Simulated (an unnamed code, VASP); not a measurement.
# One calculation of TiGe, two programs

```xyz
2
Lattice="0.0000 2.8482 2.8482 2.8482 0.0000 2.8482 2.8482 2.8482 0.0000" Properties=species:S:1:pos:R:3 pbc="T T T"
Ti    0.0000    0.0000    0.0000
Ge    1.4241    1.4241    1.4241
```

The cell comes from a database or a generator and needn't be the stable form of this composition.

Alike in both runs: functional LDA; k mesh 12 × 12 × 12; occupations gaussian, width 0.01 eV; no spin polarisation.

The unnamed code relaxed the structure, and its values are those at the end. VASP's run is a single point on that final structure, the one shown.

```csv
,VASP,unnamed code
version,VASP 6.6.1,unnamed code
potentials or method,"VASP PAW LDA potentials, release 64 (Ti_sv, Ge_d)","scalar-relativistic, plane waves, PAW"
plane-wave cutoff (eV),520,420
valence electrons in the cell,26,26
```

The unnamed code gave:

| Property | Result |
| --- | --- |
| gap on the k mesh at the Fermi level (eV) | 0.10 |
| least direct gap on the mesh (eV) | 0.10 |
| pressure (GPa) | 0.0 |

Question: Estimate VASP's values.

Answer: gap on the k mesh at the Fermi level (eV): 0.10; least direct gap on the mesh (eV): 0.10; pressure (GPa): 0.1.

A k mesh can miss the band edges. Expect the measured gap to be larger: semilocal functionals such as LDA lack the derivative discontinuity.
